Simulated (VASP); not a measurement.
These are revPBE GGA, VASP's PBE PAW potentials (set 64) (plane waves; VASP 6.6.1) values and carry that method's errors.

The input files of a VASP run:

**KPOINTS**
```
k-points along high-symmetry lines
10
Line-mode
Reciprocal
  0.000000   0.000000   0.000000 ! GAMMA
  0.500000   0.000000   0.000000 ! M

  0.500000   0.000000   0.000000 ! M
  0.333333   0.333333   0.000000 ! K

  0.333333   0.333333   0.000000 ! K
  0.000000   0.000000   0.000000 ! GAMMA

  0.000000   0.000000   0.000000 ! GAMMA
  0.000000   0.000000   0.500000 ! A

  0.000000   0.000000   0.500000 ! A
  0.500000   0.000000   0.500000 ! L

  0.500000   0.000000   0.500000 ! L
  0.333333   0.333333   0.500000 ! H

  0.333333   0.333333   0.500000 ! H
  0.000000   0.000000   0.500000 ! A

  0.500000   0.000000   0.500000 ! L
  0.500000   0.000000   0.000000 ! M

  0.333333   0.333333   0.500000 ! H
  0.333333   0.333333   0.000000 ! K
```

### INCAR
```
# general
SYSTEM  = HfS2
PREC    = Accurate
ENCUT   = 520   # plane-wave cut-off (eV)
LREAL   = .False.
LASPH   = .True.
ICHARG  = 11   # fixed density

# electronic loop
EDIFF   = 1E-7
NELM    = 100
ALGO    = Normal   # blocked Davidson
LMAXMIX = 6

# smearing
ISMEAR  = 0
SIGMA   = 0.05   # width (eV)

# functional
GGA     = RE   # revPBE

# output
LWAVE   = .False.
LCHARG  = .False.
LORBIT  = 11   # lm-projected
```

File POSCAR:
```
HfS2
1
    1.8351286330    -3.1785358095     0.0000000000
    1.8351286330     3.1785358095     0.0000000000
    0.0000000000     0.0000000000     7.8119588261
Hf S
1 2
Direct
  0.0000000000   0.0000000000   0.0000000000
  0.3333330000   0.6666670000   0.1848365233
  0.6666670000   0.3333330000   0.8151634767
```

POTCAR, in this order: Hf_pv S (PBE.64 set). Program: vasp_std. Read from the step before: CHGCAR.

What VASP printed:

OSZICAR:
```
       N       E                     dE             d eps       ncg     rms          rms(c)
DAV:   1     0.886293642244E+02    0.88629E+02   -0.11058E+04  3068   0.125E+03
DAV:   2    -0.153934766421E+02   -0.10402E+03   -0.10174E+03  3648   0.236E+02
DAV:   3    -0.214607675420E+02   -0.60673E+01   -0.59285E+01  3688   0.510E+01
DAV:   4    -0.215732435262E+02   -0.11248E+00   -0.11240E+00  3666   0.759E+00
DAV:   5    -0.215764838028E+02   -0.32403E-02   -0.32396E-02  3853   0.118E+00
DAV:   6    -0.215766184157E+02   -0.13461E-03   -0.13461E-03  3886   0.227E-01
DAV:   7    -0.215766229144E+02   -0.44987E-05   -0.44984E-05  3990   0.348E-02
DAV:   8    -0.215766230969E+02   -0.18245E-06   -0.18244E-06  3520   0.568E-03
DAV:   9    -0.215766231015E+02   -0.46441E-08   -0.46795E-08  3212   0.856E-04
   1 F= -.21576623E+02 E0= -.21576623E+02  d E =-.210644E-20
```

### OUTCAR
```
 val. band max:        0.6679769298   @ k =   0.0000   0.0000   0.0000

 cond. band min:       2.0616476955   @ k =   0.5000   0.0000   0.5000



 k-point     1 :       0.0000    0.0000    0.0000
  band No.  band energies     occupation
      1     -30.0560      2.00000
      2     -29.9463      2.00000
      3     -29.9463      2.00000
      4     -11.9947      2.00000
      5     -10.6381      2.00000
      6      -3.2582      2.00000
      7      -1.8724      2.00000
      8      -1.8724      2.00000
      9       0.0210      2.00000
     10       0.6680      2.00000
     11       0.6680      2.00000
     12       2.8110      0.00000
     13       2.8110      0.00000
     14       3.5059      0.00000
     15       5.9054      0.00000

 k-point     2 :       0.0556    0.0000    0.0000
  band No.  band energies     occupation
      1     -30.0551      2.00000
      2     -29.9514      2.00000
      3     -29.9474      2.00000
      4     -11.9607      2.00000
      5     -10.6409      2.00000
      6      -3.2205      2.00000
      7      -1.9450      2.00000
      8      -1.8540      2.00000
      9       0.0898      2.00000
     10       0.4367      2.00000
     11       0.5796      2.00000
     12       2.8379      0.00000
     13       2.9226      0.00000
     14       3.5690      0.00000
     15       6.0187      0.00000

 k-point     3 :       0.1111    0.0000    0.0000
  band No.  band energies     occupation
      1     -30.0523      2.00000
      2     -29.9660      2.00000
      3     -29.9508      2.00000
      4     -11.8614      2.00000
      5     -10.6487      2.00000
      6      -3.1118      2.00000
      7      -2.1149      2.00000
      8      -1.8030      2.00000
      9      -0.1123      2.00000
     10       0.2380      2.00000
     11       0.3680      2.00000
     12       2.8162      0.00000
     13       3.1997      0.00000
     14       3.7521      0.00000
     15       5.8595      0.00000

...
```

The density is held fixed in this step, so its total energy and stress have no physical meaning. Without a dispersion term in the relaxation, distances and binding between the weakly bound layers, chains or molecules are unreliable, and so is what depends on them. Unless said otherwise, spin-orbit coupling is left out, though it shifts the bands of the heavy elements here.

The compound is HfS2 in the 1T layered structure. It was relaxed first, which changed the volume by +37 %.
